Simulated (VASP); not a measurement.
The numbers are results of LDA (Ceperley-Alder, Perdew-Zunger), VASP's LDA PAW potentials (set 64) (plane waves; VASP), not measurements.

VASP input:

KPOINTS:
```
Automatic mesh
0
Gamma
8 8 5
0 0 0
```

### INCAR
```
ALGO = Normal
EDIFF = 1E-7
EDIFFG = -0.01
ENCUT = 520
IBRION = 2
ISIF = 4
ISMEAR = 0
LASPH = .TRUE.
LCHARG = .FALSE.
LMAXMIX = 4
LREAL = .FALSE.
LWAVE = .FALSE.
NELM = 100
NSW = 30
PREC = Accurate
SIGMA = 0.05
SYSTEM = SnS2
```

### POSCAR
```
SnS2
1.0
  1.7786690598  -3.0807454478   0.0000000000
  1.7786690598   3.0807454478   0.0000000000
  0.0000000000   0.0000000000   5.5779852706
Sn S
1 2
direct
  0.0000000000   0.0000000000   0.0000000000
  0.3333330000   0.6666670000   0.2576182237
  0.6666670000   0.3333330000   0.7423817763
```

POTCAR, in this order: Sn_d S (LDA.64 set). Program: vasp_std.

The resulting files:

File OSZICAR:
```
       N       E                     dE             d eps       ncg     rms          rms(c)
DAV:   1     0.202667558804E+03    0.20267E+03   -0.12822E+04  1362   0.189E+03
DAV:   2     0.694668018926E+01   -0.19572E+03   -0.19193E+03  1482   0.417E+02
DAV:   3    -0.148641449000E+02   -0.21811E+02   -0.21118E+02  1692   0.126E+02
DAV:   4    -0.155268732613E+02   -0.66273E+00   -0.66176E+00  1703   0.236E+01
DAV:   5    -0.155436459193E+02   -0.16773E-01   -0.16770E-01  2168   0.373E+00    0.991E+00
DAV:   6    -0.150588807307E+02    0.48477E+00   -0.10600E+00  2032   0.124E+01    0.686E+00
DAV:   7    -0.150034657361E+02    0.55415E-01   -0.33232E-01  1867   0.416E+00    0.173E+00
DAV:   8    -0.149980601035E+02    0.54056E-02   -0.33861E-02  1748   0.205E+00    0.672E-01
DAV:   9    -0.149977317549E+02    0.32835E-03   -0.22544E-03  1683   0.374E-01    0.154E-01
DAV:  10    -0.149977236286E+02    0.81262E-05   -0.29742E-04  1875   0.170E-01    0.909E-02
DAV:  11    -0.149977223231E+02    0.13055E-05   -0.24299E-05  1630   0.355E-02    0.185E-02
DAV:  12    -0.149977220540E+02    0.26912E-06   -0.12868E-06  1912   0.977E-03    0.796E-03
DAV:  13    -0.149977221132E+02   -0.59211E-07   -0.43809E-07  1684   0.777E-03
   1 F= -.14997722E+02 E0= -.14997722E+02  d E =-.149977E+02
       N       E                     dE             d eps       ncg     rms          rms(c)
DAV:   1    -0.150164365547E+02   -0.18715E-01   -0.22598E+00  1361   0.739E+00    0.595E-01
DAV:   2    -0.150267646859E+02   -0.10328E-01   -0.12463E-01  1759   0.249E+00    0.277E-01
DAV:   3    -0.150262179206E+02    0.54677E-03   -0.20953E-03  1747   0.403E-01    0.230E-01
DAV:   4    -0.150260219028E+02    0.19602E-03   -0.82537E-04  1698   0.227E-01    0.104E-01
DAV:   5    -0.150260078003E+02    0.14102E-04   -0.11167E-04  1946   0.114E-01    0.317E-02
DAV:   6    -0.150260082348E+02   -0.43445E-06   -0.12557E-05  2025   0.341E-02    0.164E-02
DAV:   7    -0.150260074719E+02    0.76290E-06   -0.37361E-06  1572   0.185E-02    0.858E-03
DAV:   8    -0.150260075127E+02   -0.40773E-07   -0.62814E-07  1678   0.581E-03
   2 F= -.15026008E+02 E0= -.15026008E+02  d E =-.282854E-01
       N       E                     dE             d eps       ncg     rms          rms(c)
DAV:   1    -0.150268478461E+02   -0.84037E-03   -0.13062E+00  1360   0.560E+00    0.450E-01
DAV:   2    -0.150327299464E+02   -0.58821E-02   -0.70952E-02  1735   0.187E+00    0.187E-01
DAV:   3    -0.150324287218E+02    0.30122E-03   -0.12623E-03  1709   0.314E-01    0.146E-01
DAV:   4    -0.150323262141E+02    0.10251E-03   -0.48267E-04  1678   0.175E-01    0.637E-02
DAV:   5    -0.150323213352E+02    0.48789E-05   -0.60879E-05  1835   0.799E-02    0.261E-02
DAV:   6    -0.150323215054E+02   -0.17016E-06   -0.60365E-06  2025   0.249E-02    0.128E-02
DAV:   7    -0.150323210189E+02    0.48650E-06   -0.22252E-06  1574   0.148E-02    0.718E-03
DAV:   8    -0.150323210494E+02   -0.30522E-07   -0.42858E-07  1617   0.454E-03
   3 F= -.15032321E+02 E0= -.15032321E+02  d E =-.345989E-01
       N       E                     dE             d eps       ncg     rms          rms(c)
DAV:   1    -0.150648415260E+02   -0.32521E-01   -0.13134E+00  1375   0.838E+00    0.102E+00
DAV:   2    -0.150484395534E+02    0.16402E-01   -0.92926E-02  1661   0.313E+00    0.546E-01
DAV:   3    -0.150414272800E+02    0.70123E-02   -0.12649E-02  1828   0.117E+00    0.272E-01
DAV:   4    -0.150402353691E+02    0.11919E-02   -0.25807E-03  1926   0.690E-01    0.895E-02
DAV:   5    -0.150401571582E+02    0.78211E-04   -0.45799E-04  2060   0.255E-01    0.370E-02
DAV:   6    -0.150401542376E+02    0.29206E-05   -0.81311E-05  1463   0.783E-02    0.139E-02
DAV:   7    -0.150401541383E+02    0.99361E-07   -0.58777E-06  1731   0.318E-02    0.588E-03
DAV:   8    -0.150401540060E+02    0.13221E-06   -0.83981E-07  1828   0.841E-03    0.281E-03
DAV:   9    -0.150401540205E+02   -0.14506E-07   -0.13448E-07  1137   0.327E-03
   4 F= -.15040154E+02 E0= -.15040154E+02  d E =-.783297E-02
       N       E                     dE             d eps       ncg     rms          rms(c)
DAV:   1    -0.150722252681E+02   -0.32071E-01   -0.15983E+00  1374   0.923E+00    0.113E+00
DAV:   2    -0.150528422234E+02    0.19383E-01   -0.11216E-01  1651   0.342E+00    0.603E-01
DAV:   3    -0.150442753143E+02    0.85669E-02   -0.15332E-02  1820   0.124E+00    0.299E-01
DAV:   4    -0.150428484853E+02    0.14268E-02   -0.30229E-03  1872   0.745E-01    0.100E-01
DAV:   5    -0.150427559213E+02    0.92564E-04   -0.55467E-04  2042   0.273E-01    0.428E-02
DAV:   6    -0.150427524162E+02    0.35051E-05   -0.97113E-05  1483   0.843E-02    0.154E-02
DAV:   7    -0.150427521515E+02    0.26474E-06   -0.72355E-06  1744   0.360E-02    0.658E-03
DAV:   8    -0.150427520015E+02    0.15003E-06   -0.10864E-06  1954   0.939E-03    0.310E-03
DAV:   9    -0.150427520185E+02   -0.17060E-07   -0.16113E-07  1236   0.367E-03
   5 F= -.15042752E+02 E0= -.15042752E+02  d E =-.104310E-01
       N       E                     dE             d eps       ncg     rms          rms(c)
DAV:   1    -0.150429055913E+02   -0.15359E-03   -0.74712E-03  1381   0.630E-01    0.773E-02
DAV:   2    -0.150428154764E+02    0.90115E-04   -0.52054E-04  1659   0.285E-01    0.412E-02
DAV:   3    -0.150427759031E+02    0.39573E-04   -0.70068E-05  1906   0.103E-01    0.206E-02
DAV:   4    -0.150427690662E+02    0.68370E-05   -0.15318E-05  1965   0.511E-02    0.596E-03
DAV:   5    -0.150427686681E+02    0.39808E-06   -0.25842E-06  2052   0.186E-02    0.219E-03
DAV:   6    -0.150427686519E+02    0.16194E-07   -0.37747E-07  1467   0.562E-03
   6 F= -.15042769E+02 E0= -.15042769E+02  d E =-.104476E-01
       N       E                     dE             d eps       ncg     rms          rms(c)
DAV:   1    -0.150428062993E+02   -0.37631E-04   -0.21892E-03  1382   0.341E-01    0.418E-02
DAV:   2    -0.150427798005E+02    0.26499E-04   -0.15212E-04  1668   0.155E-01    0.223E-02
DAV:   3    -0.150427682178E+02    0.11583E-04   -0.20501E-05  1908   0.557E-02    0.112E-02
DAV:   4    -0.150427662176E+02    0.20002E-05   -0.45198E-06  1977   0.278E-02    0.323E-03
DAV:   5    -0.150427661022E+02    0.11538E-06   -0.75578E-07  2037   0.100E-02    0.119E-03
DAV:   6    -0.150427660965E+02    0.57489E-08   -0.10138E-07   837   0.303E-03
   7 F= -.15042766E+02 E0= -.15042766E+02  d E =-.104450E-01
       N       E                     dE             d eps       ncg     rms          rms(c)
DAV:   1    -0.150427756228E+02   -0.95206E-05   -0.33375E-03  1360   0.292E-01    0.248E-02
DAV:   2    -0.150427900240E+02   -0.14401E-04   -0.18294E-04  1697   0.104E-01    0.868E-03
DAV:   3    -0.150427890039E+02    0.10201E-05   -0.37039E-06  1742   0.183E-02    0.602E-03
DAV:   4    -0.150427886506E+02    0.35332E-06   -0.15786E-06  1758   0.114E-02    0.221E-03
DAV:   5    -0.150427886341E+02    0.16440E-07   -0.18295E-07  1060   0.444E-03
   8 F= -.15042789E+02 E0= -.15042789E+02  d E =-.225377E-04
```

### OUTCAR
```
------------------------ aborting loop because EDIFF is reached ----------------------------------------
  FORCE on cell =-STRESS in cart. coord.  units (eV):
  Direction    XX          YY          ZZ          XY          YZ          ZX
  --------------------------------------------------------------------------------------
  Total        0.9828213      0.9828216      0.9705617      0.0000000      0.0000000      0.0000000
  in kB       25.7588713     25.7588774     25.4375578      0.0000000      0.0000000      0.0000000
  external PRESSURE =      25.6517688 kB  Pullay stress =       0.0000000 kB
  volume of cell :       61.13
      direct lattice vectors                 reciprocal lattice vectors
     1.802935961 -3.122777057  0.000000000     0.277325435 -0.160113896  0.000000000
     1.802935961  3.122777057 -0.000000000     0.277325435  0.160113896 -0.000000000
     0.000000000  0.000000000  5.428840072    -0.000000000  0.000000000  0.184201411
  FREE ENERGIE OF THE ION-ELECTRON SYSTEM (eV)
  ---------------------------------------------------
  free  energy   TOTEN  =       -15.0427886341 eV

  energy  without entropy=      -15.0427886341  energy(sigma->0) =      -15.04278863

 reached required accuracy - stopping structural energy minimisation
```
(Selected blocks of OUTCAR.)

CONTCAR:
```
SnS2
   1.00000000000000
     1.8029359607732800   -3.1227770568905986    0.0000000000000000
     1.8029359607732800    3.1227770568905986   -0.0000000000000000
     0.0000000000000000    0.0000000000000000    5.4288400724990931
  Sn              S
     1     2
Direct
     0.0000000000000000    1.0000000000000000    0.0000000000000000
     0.3333330000000032    0.6666669999999968    0.2700022632248241
     0.6666669999999968    0.3333330000000032    0.7299977367751758
```

### OUTCAR
```
 val. band max:        6.2837396723   @ k =   0.0000   0.0000   0.0000

 cond. band min:       7.2003809612   @ k =  -0.0000   0.3750   0.4000


 Fermi energy:         6.4904087149

 k-point     1 :       0.0000    0.0000    0.0000
  band No.  band energies     occupation
      1     -15.0738      2.00000
      2     -15.0738      2.00000
      3     -15.0205      2.00000
      4     -14.9883      2.00000
      5     -14.9883      2.00000
      6      -8.3802      2.00000
      7      -5.8494      2.00000
      8      -0.4239      2.00000
      9       5.1777      2.00000
     10       5.1777      2.00000
     11       5.3181      2.00000
     12       5.3181      2.00000
     13       6.2837      2.00000
     14       7.7443      0.00000
     15       9.2803      0.00000
     16      11.3042      0.00000
     17      11.3043      0.00000

 k-point     2 :       0.1250   -0.0000    0.0000
  band No.  band energies     occupation
      1     -15.0855      2.00000
      2     -15.0635      2.00000
      3     -15.0123      2.00000
      4     -14.9953      2.00000
      5     -14.9872      2.00000
      6      -8.1939      2.00000
      7      -5.7237      2.00000
      8      -0.3227      2.00000
      9       3.6666      2.00000
     10       4.5011      2.00000
     11       4.7070      2.00000
     12       5.6947      2.00000
     13       6.2659      2.00000
     14       8.6555      0.00000
     15      10.0277      0.00000
     16      10.9588      0.00000
     17      11.5519      0.00000

 k-point     3 :       0.2500   -0.0000    0.0000
  band No.  band energies     occupation
      1     -15.1176      2.00000
      2     -15.0444      2.00000
      3     -15.0148      2.00000
      4     -14.9855      2.00000
      5     -14.9784      2.00000
      6      -7.6539      2.00000
      7      -5.4354      2.00000
      8      -0.2279      2.00000
      9       1.9813      2.00000
     10       3.4227      2.00000
     11       3.7431      2.00000
...
```

Unless said otherwise, spin-orbit coupling is left out, though it shifts the bands of the heavy elements here.

The compound is SnS2 in the 1T layered structure. This cell is one point of a volume scan, at 0.94 of the reference volume. Symmetry was kept, so distortions that lower it aren't found.
